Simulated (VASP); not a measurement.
# CdPd3 (Pm-3m) in VASP: notebook

The runs below take CdPd3 through single point, relaxation of cell and atoms, with r2SCAN.

Everything below comes from runs of VASP 6.6.1. Logs are shortened: lines on timing, memory, paths and dates and some standing lists are left out, and cuts for length are marked.

## 1. The cell of the first run

Symmetry: Pm-3m, No. 221, cubic system. The conventional cell has a = 3.987 Å, b = 3.987 Å, c = 3.987 Å, α = 90.00°, β = 90.00°, γ = 90.00°. Within 3.7 Å of Pd (site symmetry 4/mmm) lie 8 Pd at 2.82 Å and 4 Cd at 2.82 Å. Within 3.7 Å of Cd (site symmetry m-3m) lie 12 Pd at 2.82 Å.

## 2. Single point, r2SCAN

File POSCAR:

```
CdPd3
1.0
    3.9870172004      0.0000000000      0.0000000000
    0.0000000000      3.9870172004      0.0000000000
    0.0000000000      0.0000000000      3.9870172004
Pd Cd
3 1
Direct
    0.0000000000      0.0000000000      0.0000000000
    0.0000000000      0.5000000000      0.5000000000
    0.5000000000      0.0000000000      0.5000000000
    0.5000000000      0.5000000000      0.0000000000
```

File INCAR.step1:

```
PREC = Accurate
ENCUT = 520
ISMEAR = 1
SIGMA = 0.1
LREAL = False
LASPH = True
NELM = 80
NBANDS = 29
GGA = PE
ALGO = Normal
EDIFF = 1E-4
LWAVE = True
LCHARG = False
```

File INCAR.step2:

```
PREC = Accurate
ENCUT = 520
EDIFF = 1E-7
ISMEAR = 1
SIGMA = 0.1
LREAL = False
LASPH = True
NELM = 80
ALGO = Normal
ISIF = 2
LWAVE = False
LCHARG = False
METAGGA = R2SCAN
LMIXTAU = True
NBANDS = 29
ISTART = 1
```

File KPOINTS:

```
Automatic mesh
0
Gamma
  5 5 5
```

Potentials or basis: VASP PAW PBE potentials, release 64 (Pd, Cd).

Launch:

```sh
cat potpaw_PBE.64/Pd/POTCAR potpaw_PBE.64/Cd/POTCAR > POTCAR
cp INCAR.step1 INCAR
mpirun -np 1 vasp_std > vasp.out
cp INCAR.step2 INCAR
mpirun -np 1 vasp_std > vasp.out
```

OUTCAR:

```text
PREC = Accurate
   ENCUT = 520
   EDIFF = 1E-7
   ISMEAR = 1
   LREAL = False
   LASPH = True
   NELM = 80
   ISIF = 2
   METAGGA = R2SCAN
   ISTART = 1

 ion  position               nearest neighbor table
   1  0.000  0.000  0.000-   2 2.82   3 2.82   4 2.82   2 2.82   3 2.82   2 2.82   4 2.82   2 2.82
                             3 2.82   4 2.82   3 2.82   4 2.82
   2  0.000  0.500  0.500-   1 2.82   3 2.82   4 2.82   1 2.82   4 2.82   1 2.82   3 2.82   1 2.82
                             3 2.82   4 2.82   4 2.82   3 2.82
   3  0.500  0.000  0.500-   1 2.82   2 2.82   4 2.82   1 2.82   4 2.82   2 2.82   4 2.82   4 2.82
                             1 2.82   2 2.82   1 2.82   2 2.82
   4  0.500  0.500  0.000-   1 2.82   2 2.82   3 2.82   2 2.82   3 2.82   1 2.82   3 2.82   3 2.82
                             1 2.82   2 2.82   2 2.82   1 2.82

  LATTYP: Found a simple cubic cell.
 ALAT       =     3.9870172004

  Lattice vectors:

 A1 = (   3.9870172004,   0.0000000000,   0.0000000000)
 A2 = (   0.0000000000,   3.9870172004,   0.0000000000)
 A3 = (   0.0000000000,   0.0000000000,   3.9870172004)

Analysis of symmetry for initial positions (statically):
=====================================================================
 Subroutine PRICEL returns:
 Original cell was already a primitive cell.

 Routine SETGRP: Setting up the symmetry group for a
 simple cubic supercell.

 Subroutine GETGRP returns: Found 48 space group operations
 (whereof 16 operations were pure point group operations)
 out of a pool of 48 trial point group operations.

The static configuration has the point symmetry D_4h.
 The point group associated with its full space group is O_h .

Analysis of symmetry for dynamics (positions and initial velocities):
=====================================================================
 Subroutine PRICEL returns:
 Original cell was already a primitive cell.

 Routine SETGRP: Setting up the symmetry group for a
 simple cubic supercell.

 Subroutine GETGRP returns: Found 48 space group operations
 (whereof 16 operations were pure point group operations)
 out of a pool of 48 trial point group operations.

The dynamic configuration has the point symmetry D_4h.
 The point group associated with its full space group is O_h .

 Subroutine INISYM returns: Found 48 space group operations
 (whereof 16 operations are pure point group operations),
 and found     1 'primitive' translations

----------------------------------------------------------------------------------------

                                     Primitive cell

  volume of cell :      63.3788

  direct lattice vectors                    reciprocal lattice vectors
     3.987017200  0.000000000  0.000000000     0.250814067  0.000000000  0.000000000
     0.000000000  3.987017200  0.000000000     0.000000000  0.250814067  0.000000000
     0.000000000  0.000000000  3.987017200     0.000000000  0.000000000  0.250814067

  length of vectors
     3.987017200  3.987017200  3.987017200     0.250814067  0.250814067  0.250814067

  position of ions in fractional coordinates (direct lattice)
     0.000000000  0.000000000  0.000000000
     0.000000000  0.500000000  0.500000000
     0.500000000  0.000000000  0.500000000
     0.500000000  0.500000000  0.000000000

  ion indices of the primitive-cell ions
   primitive index   ion index
                 1           1
                 2           2
                 3           3
                 4           4

----------------------------------------------------------------------------------------

 KPOINTS: Automatic mesh

Automatic generation of k-mesh.
 Grid dimensions read from file:
 generate k-points for:    5    5    5

 Generating k-lattice:

  Cartesian coordinates                     Fractional coordinates (reciprocal lattice)
     0.050162813  0.000000000  0.000000000     0.200000000  0.000000000  0.000000000
     0.000000000  0.050162813  0.000000000     0.000000000  0.200000000  0.000000000
     0.000000000  0.000000000  0.050162813     0.000000000  0.000000000  0.200000000

  Length of vectors
     0.050162813  0.050162813  0.050162813

  Shift w.r.t. Gamma in fractional coordinates (k-lattice)
     0.000000000  0.000000000  0.000000000

 Subroutine IBZKPT returns following result:
 ===========================================

 Found     10 irreducible k-points:

 Following reciprocal coordinates:
            Coordinates               Weight
  0.000000  0.000000  0.000000      1.000000
  0.200000  0.000000  0.000000      6.000000
  0.400000  0.000000  0.000000      6.000000
  0.200000  0.200000  0.000000     12.000000
  0.400000  0.200000  0.000000     24.000000
  0.400000  0.400000  0.000000     12.000000
  0.200000  0.200000  0.200000      8.000000
  0.400000  0.200000  0.200000     24.000000
  0.400000  0.400000  0.200000     24.000000
  0.400000  0.400000  0.400000      8.000000
   k-points           NKPTS =     10   k-points in BZ     NKDIM =     10   number of bands    NBANDS=     29
   number of dos      NEDOS =    301   number of ions     NIONS =      4
   total plane-waves  NPLWV =  27000
   dimension x,y,z NGX =    30 NGY =   30 NGZ =   30
   dimension x,y,z NGXF=    60 NGYF=   60 NGZF=   60
   ions per type =               3   1
   NGX,Y,Z   is equivalent  to a cutoff of  12.51, 12.51, 12.51 a.u.
   NGXF,Y,Z  is equivalent  to a cutoff of  25.02, 25.02, 25.02 a.u.
 SYSTEM =  unknown system
   PREC   = accura    normal or accurate (medium, high low for compatibility)
   ISTART =      1    job   : 0-new  1-cont  2-samecut
   ICHARG =      0    charge: 1-file 2-atom 10-const
   ISPIN  =      1    spin polarized calculation?
   LNONCOLLINEAR =      F non collinear calculations
   LSORBIT =      F    spin-orbit coupling
   LASPH  =      T    aspherical Exc in radial PAW
   ENCUT  =  520.0 eV  38.22 Ry    6.18 a.u.   7.41  7.41  7.41*2*pi/ulx,y,z
   NELM   =     80;   NELMIN=  2; NELMDL=  0     # of ELM steps
   EDIFF  = 0.1E-06   stopping-criterion for ELM
   LREAL  =      F    real-space projection
   EDIFFG = 0.1E-05   stopping-criterion for IOM
   NSW    =      0    number of steps for IOM
   IBRION =     -1    ionic relax: 0-MD 1-quasi-New 2-CG
   NFREE  =      0    steps in history (QN), initial steepest desc. (CG)
   ISIF   =      2    stress and relaxation
   ISYM   =      2    0-nonsym 1-usesym 2-fastsym
   POTIM  = 0.5000    time-step for ionic-motion
   TEBEG  =    0.0;   TEEND  =   0.0 temperature during run
   PSTRESS=    0.0 pullay stress
   NELECT =      42.0000    total number of electrons
   NUPDOWN=      -1.0000    fix difference up-down
   EMIN   =  10.00;   EMAX   =-10.00  energy-range for DOS
   EFERMI =   0.00;   METHOD = LEGACY
   ISMEAR =     1;   SIGMA  =   0.10  broadening in eV -4-tet -1-fermi 0-gaus
   EFERMI_NEDOS =   21; number of points for ismear=-14 and -15
   IALGO  =     38    algorithm
   IMIX   =      4    mixing-type and parameters
     AMIX     =   0.40;   BMIX     =  1.00
     AMIX_MAG =   1.60;   BMIX_MAG =  1.00
  volume/ion in A,a.u.               =      15.84       106.93
  Fermi-wavevector in a.u.,A,eV,Ry     =   1.427282  2.697172 27.716893  2.037134
  Thomas-Fermi vector in A             =   2.547468
   LORBIT       =      0    0 simple, 1 ext, 2 COOP (PROOUT), +10 PAW based schemes
   METAGGA = R2SCAN    functional components
   LHFCALC =     F    Hartree Fock is set to
   AEXX    =    0.0000 exact exchange contribution
   IVDW    =     0    specifies the selected vdW correction
   LEPSILON=     F    determine dielectric tensor
   LRPA    =     F    only Hartree local field effects (RPA)
 non-spin polarized calculation
 Methfessel and Paxton  Order N= 1 SIGMA  =   0.10
  energy-cutoff  :      520.00
  volume of cell :       63.38
 maximum number of plane-waves:      1743
 NGX is ok and might be reduce to    30
   NGX = 15   NGY = 15   NGZ = 15

 number of electron      41.9999979 magnetization

 Free energy of the ion-electron system (eV)
  ---------------------------------------------------
  ext. energy  EPLUGINS =         0.00000000
  ---------------------------------------------------
  free energy    TOTEN  =       -90.05132042 eV

  energy without entropy =      -90.05428115  energy(sigma->0) =      -90.05230733

 E-fermi :   7.4112     XC(G=0): -13.6042

 val. band max:        7.3909412329   @ k =   0.2000   0.2000   0.0000
 cond. band min:       7.4159573775   @ k =   0.4000   0.4000   0.4000
 fundamental gap:      0.0250161446
 Fermi energy:         7.4112209561

 k-point     1 :       0.0000    0.0000    0.0000
  band No.  band energies     occupation
      1      -1.4771      2.00000
      2      -1.4771      2.00000
      3      -1.2962      2.00000
      4      -1.2962      2.00000
      5      -1.2962      2.00000
      6      -0.3590      2.00000
[... 21 lines left out ...]
     28      19.5302      0.00000
     29      19.5302      0.00000

 k-point     2 :       0.2000    0.0000    0.0000
  band No.  band energies     occupation
      1      -1.4129      2.00000
      2      -1.3584      2.00000
      3      -1.2722      2.00000
      4      -1.2328      2.00000
      5      -1.2328      2.00000
      6       0.1006      2.00000
[... 21 lines left out ...]
     28      18.8314      0.00000
     29      18.8314      0.00000

 k-point     3 :       0.4000    0.0000    0.0000
  band No.  band energies     occupation
      1      -1.3086      2.00000
      2      -1.2325      2.00000
      3      -1.1633      2.00000
      4      -1.1227      2.00000
      5      -1.1227      2.00000
      6       1.3961      2.00000
[... 21 lines left out ...]
     28      17.0817      0.00000
     29      17.8826      0.00000

 k-point     4 :       0.2000    0.2000    0.0000
  band No.  band energies     occupation
      1      -1.3511      2.00000
      2      -1.2659      2.00000
      3      -1.2280      2.00000
      4      -1.2052      2.00000
      5      -1.2047      2.00000
      6       0.5436      2.00000
[... 149 lines left out ...]
     28      19.8015      0.00000
     29      20.2790      0.00000

 k-point     9 :       0.4000    0.4000    0.2000
  band No.  band energies     occupation
      1      -1.3118      2.00000
      2      -1.2217      2.00000
      3      -1.2152      2.00000
      4      -1.0839      2.00000
      5      -0.9346      2.00000
      6       2.2093      2.00000
[... 21 lines left out ...]
     28      17.9504      0.00000
     29      20.8923      0.00000

 k-point    10 :       0.4000    0.4000    0.4000
  band No.  band energies     occupation
      1      -1.3539      2.00000
      2      -1.3539      2.00000
      3      -1.3483      2.00000
      4      -0.9693      2.00000
      5      -0.9693      2.00000
      6       1.8072      2.00000
[... 21 lines left out ...]
     28      15.4057      0.00000
     29      24.0294      0.00000

------------------------ aborting loop because EDIFF is reached ----------------------------------------

  FORCE on cell =-STRESS in cart. coord.  units (eV):
  Direction    XX          YY          ZZ          XY          YZ          ZX
  --------------------------------------------------------------------------------------
  -------------------------------------------------------------------------------------
  Total        0.4537456      0.4537456      0.4537456      0.0000000     -0.0000000     -0.0000000
  in kB       11.4704022     11.4704022     11.4704022      0.0000000     -0.0000000     -0.0000000
  external PRESSURE =      11.4704022 kB  Pullay stress =       0.0000000 kB

 VOLUME and BASIS-vectors are now :
 -----------------------------------------------------------------------------
  energy-cutoff  :      520.00
  volume of cell :       63.38
      direct lattice vectors                 reciprocal lattice vectors
     3.987017200  0.000000000  0.000000000     0.250814067  0.000000000  0.000000000
     0.000000000  3.987017200  0.000000000     0.000000000  0.250814067  0.000000000
     0.000000000  0.000000000  3.987017200     0.000000000  0.000000000  0.250814067

 POSITION                                       TOTAL-FORCE (eV/Angst)
 -----------------------------------------------------------------------------------
      0.00000      0.00000      0.00000         0.000000      0.000000      0.000000
      0.00000      1.99351      1.99351         0.000000      0.000000      0.000000
      1.99351      0.00000      1.99351         0.000000      0.000000      0.000000
      1.99351      1.99351      0.00000         0.000000      0.000000      0.000000
 -----------------------------------------------------------------------------------
    total drift:                                0.000000      0.000000     -0.000000

  FREE ENERGIE OF THE ION-ELECTRON SYSTEM (eV)
  ---------------------------------------------------
  free  energy   TOTEN  =       -90.0513204172 eV

  energy  without entropy=      -90.0542811497  energy(sigma->0) =      -90.05230733
```

Run time: 53 s. Hardware: 1 thread of Intel Xeon Platinum 8559C (Emerald Rapids), shared host; peak memory 0.17 GiB.

Results:

* Free energy: -90.0513 eV
* Pressure: 1.1 GPa
* Band gap on the k mesh: zero (bands 21 and 22 overlap by 0.43 eV)

Caveat: the PAW data sets were made with another functional, which shifts forces and pressure a little.

## 3. Relaxation of cell and atoms, r2SCAN

This run uses another cell than the first one, of 16.27 Å³/atom.

File POSCAR:

```
CdPd3
1.0
    4.0225000000      0.0000000000      0.0000000000
    0.0000000000      4.0225000000      0.0000000000
    0.0000000000      0.0000000000      4.0225000000
Pd Cd
3 1
Direct
    0.0000000000      0.0000000000      0.0000000000
    0.0000000000      0.5000000000      0.5000000000
    0.5000000000      0.0000000000      0.5000000000
    0.5000000000      0.5000000000      0.0000000000
```

File INCAR.step1:

```
SYSTEM = CdPd3
ALGO = Normal
EDIFF = 1E-4
ENCUT = 600
GGA = PE
ISMEAR = 1
LASPH = .True.
LCHARG = .False.
LREAL = .False.
LWAVE = .True.
NELM = 100
PREC = Accurate
SIGMA = 0.1
```

File INCAR.step2:

```
SYSTEM = CdPd3
ALGO = Normal
EDIFF = 1E-6
EDIFFG = -0.01
ENCUT = 600
IBRION = 2
ISIF = 3
ISMEAR = 1
ISTART = 1
LASPH = .True.
LCHARG = .False.
LMIXTAU = .True.
LREAL = .False.
LWAVE = .False.
METAGGA = R2SCAN
NELM = 100
NSW = 60
PREC = Accurate
SIGMA = 0.1
```

File KPOINTS:

```
k-points
0
Gamma
  5 5 5
  0 0 0
```

Potentials or basis: VASP PAW PBE potentials, release 64 (Pd, Cd).

Launch:

```sh
cat potpaw_PBE.64/Pd/POTCAR potpaw_PBE.64/Cd/POTCAR > POTCAR
cp INCAR.step1 INCAR
mpirun -np 1 vasp_std > vasp.out
cp INCAR.step2 INCAR
mpirun -np 1 vasp_std > vasp.out
```

OUTCAR:

```text
SYSTEM = CdPd3
   EDIFF = 1E-6
   EDIFFG = -0.01
   ENCUT = 600
   IBRION = 2
   ISIF = 3
   ISMEAR = 1
   ISTART = 1
   LASPH = .True.
   LREAL = .False.
   METAGGA = R2SCAN
   NELM = 100
   NSW = 60
   PREC = Accurate

 ion  position               nearest neighbor table
   1  0.000  0.000  0.000-   2 2.84   3 2.84   4 2.84   2 2.84   3 2.84   2 2.84   4 2.84   2 2.84
                             3 2.84   4 2.84   3 2.84   4 2.84
   2  0.000  0.500  0.500-   1 2.84   3 2.84   4 2.84   1 2.84   4 2.84   1 2.84   3 2.84   1 2.84
                             3 2.84   4 2.84   4 2.84   3 2.84
   3  0.500  0.000  0.500-   1 2.84   2 2.84   4 2.84   1 2.84   4 2.84   2 2.84   4 2.84   4 2.84
                             1 2.84   2 2.84   1 2.84   2 2.84
   4  0.500  0.500  0.000-   1 2.84   2 2.84   3 2.84   2 2.84   3 2.84   1 2.84   3 2.84   3 2.84
                             1 2.84   2 2.84   2 2.84   1 2.84
[... 183 lines left out ...]
  -------------------------------------------------------------------------------------
  Total       -1.1473098     -1.1473098     -1.1473098     -0.0000000      0.0000000     -0.0000000
  in kB      -28.2424990    -28.2424990    -28.2424990     -0.0000000      0.0000000     -0.0000000
  external PRESSURE =     -28.2424990 kB  Pullay stress =       0.0000000 kB
[... 63 lines left out ...]
--------------------------------------- Ionic step        3  -------------------------------------------

 number of electron      42.0000009 magnetization

 Free energy of the ion-electron system (eV)
  ---------------------------------------------------
  ext. energy  EPLUGINS =         0.00000000
  ---------------------------------------------------
  free energy    TOTEN  =       -90.05179852 eV

  energy without entropy =      -90.05463346  energy(sigma->0) =      -90.05274350

 E-fermi :   7.3143     XC(G=0): -13.5539

 val. band max:        7.2941334462   @ k =   0.2000   0.2000   0.0000
 cond. band min:       7.3182859439   @ k =   0.4000   0.4000   0.4000
 fundamental gap:      0.0241524977
 Fermi energy:         7.3143236362

 k-point     1 :       0.0000    0.0000    0.0000
  band No.  band energies     occupation
      1      -1.5438      2.00000
      2      -1.5438      2.00000
      3      -1.3672      2.00000
      4      -1.3672      2.00000
      5      -1.3672      2.00000
      6      -0.3990      2.00000
[... 300 lines left out ...]
  FREE ENERGIE OF THE ION-ELECTRON SYSTEM (eV)
  ---------------------------------------------------
  free  energy   TOTEN  =       -90.0517985243 eV

  energy  without entropy=      -90.0546334557  energy(sigma->0) =      -90.05274350

 reached required accuracy - stopping structural energy minimisation
```

OSZICAR.step1:

```text
N       E                     dE             d eps       ncg     rms          rms(c)
DAV:   1     0.314856424857E+03    0.31486E+03   -0.23612E+04   500   0.186E+03
DAV:   2    -0.836782047369E+01   -0.32322E+03   -0.31597E+03   543   0.409E+02
DAV:   3    -0.178877444295E+02   -0.95199E+01   -0.94004E+01   554   0.753E+01
DAV:   4    -0.179840968585E+02   -0.96352E-01   -0.96239E-01   518   0.704E+00
DAV:   5    -0.179854215176E+02   -0.13247E-02   -0.13245E-02   531   0.926E-01    0.111E+01
DAV:   6    -0.174439703646E+02    0.54145E+00   -0.15533E+00   522   0.124E+01    0.697E+00
DAV:   7    -0.173808232128E+02    0.63147E-01   -0.18172E-01   512   0.337E+00    0.346E+00
DAV:   8    -0.173729201878E+02    0.79030E-02   -0.39404E-02   525   0.205E+00    0.413E-01
DAV:   9    -0.173724539391E+02    0.46625E-03   -0.21624E-03   515   0.362E-01    0.197E-01
DAV:  10    -0.173724583972E+02   -0.44582E-05   -0.29082E-04   450   0.110E-01
   1 F= -.17372458E+02 E0= -.17373963E+02  d E =0.451454E-02
```

It took 1.7 min on 1 thread of Intel Xeon Platinum 8559C (Emerald Rapids), shared host; peak memory 0.2 GiB.

Results:

```
Free energy                           : -90.0518 eV
Relaxed volume                        : 15.96 Å³/atom
Relaxed cell                          : a = 3.996 Å, b = 3.996 Å, c = 3.996 Å, α = 90.00°, β = 90.00°, γ = 90.00°
Space group after relaxing (to 0.1 Å) : Pm-3m (No. 221)
Energy gained by relaxing             : 2.9 meV/atom
Ionic steps                           : 3
Pressure after relaxing               : 0.0 GPa
Band gap on the k mesh                : zero (bands 21 and 22 overlap by 0.42 eV)
```

Step by step:
| step | energy change (eV) | largest force (eV/Å) | pressure (GPa) | volume (Å³) |
| --- | --- | --- | --- | --- |
| 1 | 0.0000 | 0.0000 | -2.82 | 65.09 |
| 2 | 0.0041 | 0.0000 | 3.71 | 62.42 |
| 3 | -0.0116 | 0.0000 | 0.03 | 63.82 |

Final structure:
```cif
data_structure
_symmetry_space_group_name_H-M 'P 1'
_symmetry_Int_Tables_number 1
_cell_length_a 3.9963
_cell_length_b 3.9963
_cell_length_c 3.9963
_cell_angle_alpha 90.000
_cell_angle_beta 90.000
_cell_angle_gamma 90.000
_cell_volume 63.82
loop_
_atom_site_label
_atom_site_type_symbol
_atom_site_fract_x
_atom_site_fract_y
_atom_site_fract_z
_atom_site_occupancy
Pd1 Pd 0.00000 0.00000 0.00000 1
Pd2 Pd 0.00000 0.50000 0.50000 1
Pd3 Pd 0.50000 0.00000 0.50000 1
Cd1 Cd 0.50000 0.50000 0.00000 1
```

Caveat: the PAW data sets were made with another functional, which shifts forces and pressure a little.
